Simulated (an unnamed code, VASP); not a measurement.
# Si26HC27 (V_Si-H) in two plane-wave programs

Wanted: the spread between two codes on one cell, functional and k mesh. The cell is taken from a series of runs on this material, whose earlier steps may have relaxed, scaled, displaced or heated it; both programs get it as it stands.

Program: the unnamed code. Level of theory: plane waves, with VASP 6.6.1 beside it; r2SCAN. Results are calculated unless marked as measured.

## Step 1: Starting point

The cell holds 54 atoms: 26 Si, 27 C and 1 H. Cell: a = 9.242 Å, b = 9.242 Å, c = 9.242 Å, α = 60.0°, β = 60.0°, γ = 60.0°. It derives from SiC (SiC (F-43m)). Nearest the centre at fractional (0.333, 0.667, 0.667): H54 at 0.86 Å, C41 at 1.96 Å, C43 at 2.08 Å, C44 at 2.08 Å, C35 at 2.09 Å, Si25 at 3.08 Å, Si16 at 3.08 Å, Si17 at 3.08 Å.

Coordinates:

```cif
data_structure
_symmetry_space_group_name_H-M 'P 1'
_symmetry_Int_Tables_number 1
_cell_length_a 9.2417
_cell_length_b 9.2417
_cell_length_c 9.2417
_cell_angle_alpha 60.000
_cell_angle_beta 60.000
_cell_angle_gamma 60.000
_cell_volume 558.14
loop_
_atom_site_label
_atom_site_type_symbol
_atom_site_fract_x
_atom_site_fract_y
_atom_site_fract_z
_atom_site_occupancy
Si1 Si 0.99985 0.99896 0.00049 1
Si2 Si 0.99977 0.99903 0.33407 1
Si3 Si 0.99992 0.00110 0.66619 1
Si4 Si 0.99980 0.33246 0.00059 1
Si5 Si 0.99965 0.33259 0.33399 1
Si6 Si 0.99967 0.33253 0.66729 1
Si7 Si 0.00120 0.66416 0.00204 1
Si8 Si 0.99979 0.66548 0.33408 1
Si9 Si 0.00017 0.66456 0.66639 1
Si10 Si 0.33314 0.99910 0.00051 1
Si11 Si 0.33184 0.00158 0.33392 1
Si12 Si 0.33200 0.00111 0.66623 1
Si13 Si 0.33299 0.33204 0.00111 1
Si14 Si 0.33293 0.33258 0.33401 1
Si15 Si 0.33287 0.33214 0.66744 1
Si16 Si 0.33172 0.66412 0.00205 1
Si17 Si 0.33148 0.66415 0.33537 1
Si18 Si 0.66641 0.99909 0.00052 1
Si19 Si 0.66632 0.99903 0.33405 1
Si20 Si 0.66636 0.99887 0.66760 1
Si21 Si 0.66633 0.33245 0.00059 1
Si22 Si 0.66626 0.33250 0.33416 1
Si23 Si 0.66674 0.33217 0.66741 1
Si24 Si 0.66663 0.66541 0.00053 1
Si25 Si 0.66816 0.66421 0.33529 1
Si26 Si 0.66807 0.66459 0.66642 1
C27 C 0.08311 0.08227 0.08405 1
C28 C 0.08280 0.08312 0.41704 1
C29 C 0.08288 0.08300 0.75051 1
C30 C 0.08337 0.41525 0.08433 1
C31 C 0.08304 0.41578 0.41737 1
C32 C 0.08328 0.41541 0.75059 1
C33 C 0.08291 0.74886 0.08454 1
C34 C 0.08276 0.74893 0.41726 1
C35 C 0.05658 0.75836 0.75909 1
C36 C 0.41644 0.08316 0.08318 1
C37 C 0.41628 0.08310 0.41706 1
C38 C 0.41631 0.08322 0.75064 1
C39 C 0.41628 0.41524 0.08434 1
C40 C 0.41622 0.41536 0.41774 1
C41 C 0.41930 0.40676 0.75385 1
C42 C 0.41650 0.74892 0.08393 1
C43 C 0.42497 0.75864 0.39064 1
C44 C 0.42523 0.75843 0.75918 1
C45 C 0.74980 0.08226 0.08404 1
C46 C 0.74973 0.08231 0.41748 1
C47 C 0.74910 0.08319 0.75063 1
C48 C 0.74976 0.41557 0.08414 1
C49 C 0.74993 0.41537 0.41773 1
C50 C 0.74996 0.41544 0.75058 1
C51 C 0.74988 0.74892 0.08392 1
C52 C 0.75027 0.74893 0.41728 1
C53 C 0.74993 0.74877 0.75067 1
H54 H 0.37086 0.55207 0.70551 1
```

## Step 2: unnamed code: single point, r2SCAN

The unnamed code runs on its PAW soft_1 files.

A single point takes one fixed geometry, so differences don't come from the geometry; what else differs is listed under the comparison.

The input, input.yaml:

```yaml
crystal:
  checkpoint: "../q0_M1.relax.run"
  host: checkpoint
basis:
  ecutwfc: 500
  xc_grid: 2
hamiltonian:
  xc: r2scan
  pseudopotentials: { kind: paw, paw: { folder: soft_1 } }
kpoints:
  mp_grid: { grid: [2, 2, 2], shift: [0.5, 0.5, 0.5] }
magnetization:
  spin_polarized: true
  initial_magnetization: 1
  spin_locking: { lock_magnetization: hard }
scf:
  occupations: { method: fixed }
  max_iter: 60
output:
  forces: true
  eigenvalues: true
  charged_corrections:
    epsilon: 7.06
    static_epsilon: 10.43
    defect_position: [0.333333, 0.666667, 0.666667]
  eigenstates: { localisation: true }
  populations: true
  efg: {}
checkpoint:
  read: "../q0_M1.relax.run"
  write: "../q0_M1.point.run"
  compress: false
  write_wavefunctions: false
  write_every: 100000
```

Run with:

```
> dft run input.yaml --threads 4 --pin off --max-ram 7536MiB --backend cpu --events-out ev --progress --plain --runs-dir out
```

Numbers of over 12 decimals in the logs are rounded to 6 here.

The log of the run:

```text
Warning: This run holds its total moment fixed (magnetization.spin_locking.lock_magnetization: hard) and mixes its density by anderson or broyden (scf.mixing.algorithm, typed or taken by auto). Slabs with a fixed moment have converged under broyden above another state at the same moment, at the default mixing steps and at smaller ones, and under scf.lower_state_search: standard, light or off a state that such a mixer [...]
crystal.checkpoint: the structure is that of <dir>, a `relax` run, at its step 7: its result, under r2scan at a charge of 0 e; 54 atoms read, 0 with a starting moment; crystal.structure_sha256 for this input is
Engine: dft, aarch64-unknown-linux-gnu
Pseudopotentials: kind: paw
Pseudopotential: Si, paw, valence charge 4, recommended cutoff 500 eV (meta_gga), soft_1/Si.paw
Pseudopotential: C, paw, valence charge 4, recommended cutoff 500 eV (meta_gga), soft_1/C.paw
Pseudopotential: H, paw, valence charge 1, recommended cutoff 500 eV (meta_gga), soft_1/H.paw
Functional definition: r2SCAN
  parameter k0 = 0.174
  parameter k1 = 0.065
  parameter a1 = 4.9479
  exchange = r2scan_x(k0 = k0, k1 = k1, a1 = a1)
  correlation = r2scan_c
Crystal: 54 atoms, lattice volume = 558.142 Å³
Basis set: ecut = 500 eV, 14163 PW (Γ), exchange–correlation on 144×144×144 points (8 copies of the dense FFT grid, shifted against one another)
Bands: 161, of which v1, the nominal top of the filled ones, is band 107 counted from 1 (106 counted from 0)
Symmetry: 1 space group operations
Space group: P1 (ITA 1), of the structure as read, at distance tolerance 8.2e-5 Å
Magnetic group: BNS 1.1 (UNI 1), of the structure as read, at distance tolerance 8.2e-5 Å
k-points: 4 of 8 (time reversal used)
Non-local potential: Si, projectors of the file, l = 0: 2, l = 1: 2, l = 2: 1
Non-local potential: C, projectors of the file, l = 0: 2, l = 1: 2, l = 2: 1
Non-local potential: H, projectors of the file, l = 0: 2, l = 1: 1
PAW form: soft (Blöchl's): semilocal exchange-correlation on the pseudo side does not see the compensation charge
PAW frozen core: Si, regenerated for the run's functional (the file was generated under x = pbe(κ = 0.804, μ = 0.219515), c = pbe(β = 0.066725))
PAW frozen core: C, regenerated for the run's functional (the file was generated under x = pbe(κ = 0.804, μ = 0.219515), c = pbe(β = 0.066725))
PAW one-centre angular grid: Si, 302 points (default); XC on 160 Gauss nodes
PAW one-centre angular grid: C, 302 points (default); XC on 219 of its mesh's 2255 points in the sphere
PAW one-centre angular grid: H, 302 points (default); XC on 160 Gauss nodes
Initial density: read from a saved state, or passed on in memory by an earlier SCF of this step, an earlier step, the calling program or the single point that the run made first
Stability of the state it starts from, as read at its close in the collinear treatment: not read, because the mixer in use, unlike msr1, does not test its closes by its own steps (another_mixer); its run was given moments
Starting moments: Σ|m| = 1 μB on 54 of 54 sites; this step starts from the density that it was given
Initial wavefunctions: those read from a saved state, or passed on in memory by an earlier step or the calling program
Functional: x = r2scan, c = r2scan; τ floored in thin density (d = 2e-4 eV/Å³)
SCF iter   1: F=—  HF=-23437.098435 eV  |F-HF|=—  |Δ(HF+E_count)|=         —  Δρ=6.60e-7 (↑6.60e-7 ↓6.47e-7)  dr2=8.32e-9  dr2_τ=4.60e-11  dr2_m=9.21e-12  M=1.000 μB ∫|m|=2.813 μB  β_m=1.20  ethr=1.24e-11  ⟨swp⟩=3.4  Hψ=3021  notcnv=0
preconditioner: auto → Resta (q_TF=auto, 2.324 Å⁻¹)  ε∞=4.3  [insulator: Δε(μ)=1.059 eV  Ē_g=12.724 eV  n_scr=112 (ndim 8)  ℏωp=22.9 eV  f_vac=0.000  ε∞_Penn≈4.3]
spin=Collinear: Resta preconditioning applied to the charge; magnetization (m = ρ↑ − ρ↓) channel mixes plain (no charge-response kernel on spin).
SCF iter   2: F=-23437.098435 eV  HF=-23437.098435 eV  |F-HF|=1.74e-9  |Δ(HF+E_count)|=   1.31e-9  Δρ=4.91e-7 (↑4.91e-7 ↓4.89e-7)  dr2=4.67e-9  dr2_τ=2.49e-11  dr2_m=9.25e-13  M=1.000 μB ∫|m|=2.813 μB  ethr=3.90e-12  ⟨swp⟩=2.0  Hψ=2083  notcnv=0
SCF 1 converged in 2 iterations: F = -23437.098435 eV  dr2 = 4.67e-9
  greatest PAW one-centre occupation: 0.694 electrons in one spin orbital (limit 2), on the C atom at site 17 (counted from 0), in its partial waves of l = 0
[...]
atom  51  C  V_zz =    +0.052755   η = 0.1855   by run symmetry: allowed
            electrostatic potential = -418.122101 V   contact ρ = 865.455667 e/Å³   contact ρ_s (e/Å³): all electrons -0.001203, valence -0.001226
  atom  52  Si V_zz =    -1.069728   η = 0.3667   by run symmetry: allowed
            electrostatic potential = -1361.274499 V   contact ρ = 12850.667040 e/Å³   contact ρ_s (e/Å³): all electrons -0.199437, valence -0.184677
  atom  53  C  V_zz =    +0.128499   η = 0.6539   by run symmetry: allowed
            electrostatic potential = -418.155235 V   contact ρ = 865.642486 e/Å³   contact ρ_s (e/Å³): all electrons +0.226740, valence +0.286400
  atom  54  H  V_zz =    +2.699025   η = 0.0034   by run symmetry: allowed
            electrostatic potential = -45.065674 V   contact ρ = 3.078257 e/Å³   contact ρ_s (e/Å³): all electrons +0.009679, valence +0.009849
--- Band table (eV; the first three rows and the last of 8) ---
  k-point 0 ↑: bands = [... 103 lower, 8.4004, 8.7283, 8.7957, 9.0740, 10.7410, 11.9873, 12.0217, 12.0275, ... 50 higher]
  k-point 1 ↑: bands = [... 103 lower, 8.3139, 8.4957, 8.7193, 9.0193, 10.2939, 11.4100, 12.6042, 12.6266, ... 50 higher]
  k-point 2 ↑: bands = [... 103 lower, 8.2691, 8.3979, 8.6713, 9.0512, 10.6010, 11.3937, 12.5657, 12.6357, ... 50 higher]
  k-point 3 ↓: bands = [... 103 lower, 8.4640, 8.5711, 8.9028, 10.0242, 10.9339, 11.4343, 12.6254, 12.6388, ... 50 higher]
--- Löwdin populations: 54 sites ---
  site symbol       q [e]    m [muB]
     0     Si      2.9443    -0.0006
     1      C      4.9688     0.0034
     2     Si      2.9444     0.0000
     3      C      4.9734     0.0006
     4     Si      2.9434    -0.0255
     5      C      4.9737     0.0078
     6     Si      2.9460    -0.0004
     7      C      4.9736     0.0039
     8     Si      2.9464    -0.0002
     9      C      4.9730     0.0003
    10     Si      2.9468    -0.0009
    11      C      4.9734     0.0041
    12     Si      2.9493    -0.0312
    13      C      4.9742     0.0077
    14     Si      2.9456    -0.0006
    15      C      4.9737     0.0005
    16     Si      2.9456    -0.0217
    17      C      4.7617     0.7877
    18     Si      2.9469    -0.0004
    19      C      4.9648    -0.0434
    20     Si      2.9425     0.0219
    21      C      4.9733     0.0002
    22     Si      2.9424    -0.0249
    23      C      4.9651     0.0487
[...]
46      C      4.9734     0.0039
    47     Si      2.9464    -0.0025
    48      C      4.9466     0.0060
    49     Si      2.9484     0.0277
    50      C      4.9737     0.0001
    51     Si      2.9456    -0.0212
    52      C      4.9563     0.0913
    53      H      0.7934    -0.0023
  spilling = 0.010218 (of n_electrons = 213.000000)
```

Elapsed: 47 s, on 4 threads of Arm Neoverse V1, shared host; peak memory 2.7 GiB.

## Step 3: VASP: single point, r2SCAN

The same cell, functional and mesh now go to VASP, with its own data sets.

Lines of VASP's logs that name or quote its potential files are left out.

The input, INCAR:

```
SYSTEM = Si26HC27
PREC = Accurate
ENCUT = 580
EDIFF = 1E-06
NELM = 200
ISMEAR = 0
SIGMA = 0.01
LREAL = Auto
ALGO = Normal
METAGGA = R2SCAN
LASPH = .TRUE.
NBANDS = 144
ISPIN = 2
MAGMOM = -0 -0 -0 -0 -0 -0 -0 -0 0 -0 0 -0 -0 -0 0 -0 0 -0 -0 -0 -0 0 0 -0 0 0 0 0 0 0 0 0 0 0 0.4 -0.03 0 0.03 0 -0 0.01 0 -0.35 0.39 0 -0 0.03 -0 -0 0 0 -0 0.06 0
LORBIT = 11
LWAVE = .FALSE.
LCHARG = .FALSE.
ISIF = 2
ISYM = 0
NUPDOWN = 1
GGA_COMPAT = .FALSE.
LMIXTAU = .TRUE.
KPAR = 4
```

The input, POSCAR:

```
Si26HC27
1.0
    0.0000000000      6.5348887282      6.5348887282
    6.5348887282      0.0000000000      6.5348887282
    6.5348887282      6.5348887282      0.0000000000
Si C H
26 27 1
Direct
    0.9998482598      0.9989580268      0.0004901440
    0.9997686722      0.9990250939      0.3340651821
    0.9999227469      0.0010973742      0.6661905288
    0.9997973004      0.3324561213      0.0005874818
    0.9996491868      0.3325903418      0.3339879355
    0.9996746258      0.3325323370      0.6672948486
    0.0012005023      0.6641572435      0.0020362842
    0.9997947561      0.6654801986      0.3340760636
    0.0001666376      0.6645602319      0.6663939678
    0.3331365143      0.9991006683      0.0005131552
    0.3318374104      0.0015806463      0.3339190112
    0.3319978501      0.0011063358      0.6662317970
    0.3329918758      0.3320442626      0.0011110889
    0.3329342694      0.3325790196      0.3340077487
    0.3328728869      0.3321446855      0.6674396366
    0.3317235113      0.6641177560      0.0020492835
    0.3314790312      0.6641541255      0.3353724447
    0.6664143788      0.9990879504      0.0005191035
    0.6663215529      0.9990296334      0.3340535005
    0.6663623088      0.9988692173      0.6676022124
    0.6663275962      0.3324486361      0.0005908790
    0.6662640764      0.3324997117      0.3341556948
    0.6667366081      0.3321667150      0.6674102679
    0.6666292487      0.6654075212      0.0005310106
    0.6681643566      0.6642056889      0.3352867970
    0.6680745865      0.6645888075      0.6664248728
    0.0831103869      0.0822671839      0.0840464236
    0.0827988039      0.0831159282      0.4170379157
    0.0828824486      0.0829979037      0.7505094532
    0.0833748677      0.4152454592      0.0843271852
    0.0830403082      0.4157781301      0.4173653619
    0.0832824884      0.4154050560      0.7505851723
    0.0829090857      0.7488555227      0.0845350417
    0.0827580077      0.7489276302      0.4172572178
    0.0565782108      0.7583593031      0.7590909027
    0.4164354764      0.0831557100      0.0831802832
    0.4162823574      0.0830987915      0.4170647191
    0.4163088448      0.0832150860      0.7506443415
    0.4162750277      0.4152441579      0.0843409757
    0.4162217620      0.4153579149      0.4177358733
    0.4192987037      0.4067585383      0.7538518206
    0.4164958989      0.7489214276      0.0839282044
    0.4249663463      0.7586425521      0.3906350022
    0.4252287804      0.7584294730      0.7591789284
    0.7497993858      0.0822634894      0.0840413040
    0.7497266891      0.0823082972      0.4174784193
    0.7491038338      0.0831930040      0.7506333490
    0.7497577846      0.4155689891      0.0841403260
    0.7499302177      0.4153694608      0.4177271621
    0.7499614714      0.4154376591      0.7505773087
    0.7498829781      0.7489154068      0.0839165011
    0.7502691609      0.7489290380      0.4172760259
    0.7499313396      0.7487702183      0.7506689656
    0.3708565686      0.5520739472      0.7055100062
```

The input, KPOINTS:

```
Points of the shifted mesh
8
Reciprocal
 0.2500000000  0.2500000000  0.2500000000 1
 0.2500000000  0.2500000000  0.7500000000 1
 0.2500000000  0.7500000000  0.2500000000 1
 0.2500000000  0.7500000000  0.7500000000 1
 0.7500000000  0.2500000000  0.2500000000 1
 0.7500000000  0.2500000000  0.7500000000 1
 0.7500000000  0.7500000000  0.2500000000 1
 0.7500000000  0.7500000000  0.7500000000 1
```

The projector-augmented-wave data sets are Si, C and H (PBE family, release 64).

Run with:

```
> mpirun -np 8 vasp_std
```

The log of the run:

```text
[banner, memory and clock lines left out]
running    8 mpi-ranks, on    1 nodes
[...]
|                                                                             |
|           W    W    AA    RRRRR   N    N  II  N    N   GGGG   !!!           |
|           W    W   A  A   R    R  NN   N  II  NN   N  G    G  !!!           |
|           W    W  A    A  R    R  N N  N  II  N N  N  G       !!!           |
|           W WW W  AAAAAA  RRRRR   N  N N  II  N  N N  G  GGG   !            |
|           WW  WW  A    A  R   R   N   NN  II  N   NN  G    G                |
|           W    W  A    A  R    R  N    N  II  N    N   GGGG   !!!           |
|                                                                             |
|     For optimal performance we recommend to set                             |
|       NCORE = 2 up to number-of-cores-per-socket                            |
|     NCORE specifies how many cores store one orbital (NPAR=cpu/NCORE).      |
|     This setting can greatly improve the performance of VASP for DFT.       |
[...]
|                                                                             |
|     You enforced a specific xc type in the INCAR file but a different       |
|     [... a line on the potential file left out ...]
|     I HOPE YOU KNOW WHAT YOU ARE DOING!                                     |
|                                                                             |

 LDA part: xc-table for (None), standard interpolation
 POSCAR, INCAR and KPOINTS ok, starting setup
[...]
entering main loop
       N       E                     dE             d eps       ncg     rms          rms(c)
DAV:   1     0.603946062914E+03    0.60395E+03   -0.10721E+05  4608   0.150E+03
DAV:   2    -0.508960077640E+03   -0.11129E+04   -0.10550E+04  5648   0.255E+02
DAV:   3    -0.587308981858E+03   -0.78349E+02   -0.77415E+02  5520   0.632E+01
DAV:   4    -0.589139473722E+03   -0.18305E+01   -0.18222E+01  5616   0.105E+01
[...]
DAV:  20    -0.510914101144E+03   -0.27545E-05   -0.10607E-06  2816   0.333E-03    0.258E-03
DAV:  21    -0.510914102364E+03   -0.12198E-05   -0.27471E-07  2688   0.169E-03    0.796E-04
DAV:  22    -0.510914102284E+03    0.80086E-07   -0.75274E-08  2688   0.832E-04
   1 F= -.51091410E+03 E0= -.51091410E+03  d E =-.211163E-16  mag=     1.0000
```

From OUTCAR (step 3):

```text
  FREE ENERGIE OF THE ION-ELECTRON SYSTEM (eV)
  ---------------------------------------------------
  free  energy   TOTEN  =      -510.9141022836 eV

  energy  without entropy=     -510.9141022836  energy(sigma->0) =     -510.91410228

 magnetization (x)
# of ion       s       p       d       tot
------------------------------------------
    1       -0.000  -0.000   0.000  -0.001
    2       -0.000  -0.000   0.000  -0.000
    3       -0.004  -0.009   0.000  -0.013
    4       -0.000  -0.000   0.000  -0.000
    5       -0.000  -0.000   0.000  -0.000
    6       -0.000  -0.000   0.000  -0.001
    7       -0.004  -0.012   0.000  -0.017
    8       -0.000  -0.000   0.000  -0.000
    9       -0.003  -0.007   0.000  -0.009
   10       -0.000  -0.000   0.000  -0.000
   11        0.003   0.008   0.000   0.012
   12       -0.003  -0.009   0.000  -0.012
   13       -0.001  -0.005   0.000  -0.006
[...]
--------------------------------------------------
tot          0.042   0.462   0.000   0.504
```

The run ends at a pressure of 1.07 GPa, with forces up to 0.067 eV/Å.

## Step 4: Differences

Known differences besides the potentials themselves: VASP starts from the moments at which the unnamed code ended; VASP keeps PBE cores, the unnamed code makes them for the functional; fixed occupations in the unnamed code, narrow Gaussian smearing in VASP; the cutoff is 500 eV in the unnamed code and 580 eV in VASP (PREC = Accurate, projectors in real space); site moments are counted in spheres of each program's own size. Total energies have different zeros and are not compared.

The two programs side by side:

```
                             quantity  unnamed  VASP  difference
total moment, fixed by the input (μB)    1.00   1.00        0.00
                   moment on C35 (μB)    0.40   0.38       +0.02
                   moment on C44 (μB)    0.39   0.37       +0.02
                   moment on C43 (μB)   -0.35  -0.33       -0.02
                   moment on C53 (μB)    0.06   0.05       +0.01
```

The largest component of a force difference here is 41 meV/Å.

## Step 5: Summary of results

| Item | Value |
| --- | --- |
| difference in moment on C35 (single point, r2SCAN) | 0.022 μB |
| r.m.s. force difference (single point, r2SCAN) | 8 meV/Å |

The r.m.s. force difference is 8 meV/Å (single point, r2SCAN), within the 12 meV/Å picked in this series as the mark of a large difference. Such differences can come from data sets, numerical settings and the points named under the comparisons, not from the functional's error against experiment.

[Lines on the potential files, build, host, timing and source positions are cut from VASP's logs without a mark.]

[Logs are printed without paths, hosts, clocks, repeated set-up lines and the standing remarks that a program may print on its own settings, such as how far it seeks lower states.]

[Hosts, paths, dates, database ids (printed as entryN), source tags and the programs' standing remarks are cut or masked in the printed files.]

[VASP runs that did not converge can be left out without a line of their own.]
